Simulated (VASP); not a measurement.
Mg2Ge (antifluorite) is relaxed at rising pressure, each step from the one before. Symmetry mostly holds the structure type, and other phases were not tried. The mesh follows the cell, and a change of mesh leaves a small step in the series.

Data:

Space group Fm-3m (No. 225); a = 6.4070 Å, b = 6.4070 Å, c = 6.4070 Å, α = 90.00°, β = 90.00°, γ = 90.00°

```tsv
atom	site	symmetry	x	y	z
Mg	8c	-43m	0.2500	0.2500	0.2500
Ge	4a	m-3m	0.0000	0.0000	0.0000
```
(The calculation used a cell of 3 atoms; values per cell refer to that cell.)

Level of theory: PBE GGA, VASP's PBE PAW potentials (set 64) (plane waves; VASP). Settings: 500 eV cut-off, 6×6×6 Γ-centred mesh, Gaussian smearing of 0.050 eV (both at 0 and 5 GPa; from 10 GPa on, a 9×9×9 mesh and first-order Methfessel–Paxton smearing of 0.1 eV), potentials Mg Ge_d.

| P (GPa) | V (Å³/atom) | H − H(0) (eV/atom) | space group | k-mesh |
|---|---|---|---|---|
| 0 | 21.92 | 0.000 | Fm-3m | 6×6×6 |
| 5 | 20.22 | 0.657 | Fm-3m | 6×6×6 |
| 10 | [?] | [?] | Fm-3m | 9×9×9 |
| 20 | [?] | [?] | Fm-3m | 9×9×9 |
| 30 | 16.07 | 3.428 | Fm-3m | 9×9×9 |
| 45 | 14.79 | 4.869 | Fm-3m | 9×9×9 |

### Question
Complete the blanks.

### Answer

- 20, V (Å³/atom): 17.28
- 20, H − H(0) (eV/atom): 2.389
- 10, V (Å³/atom): 18.98
- 10, H − H(0) (eV/atom): 1.261

Pressures at which the relaxation failed are left out.

The compound is Mg2Ge in the antifluorite structure.
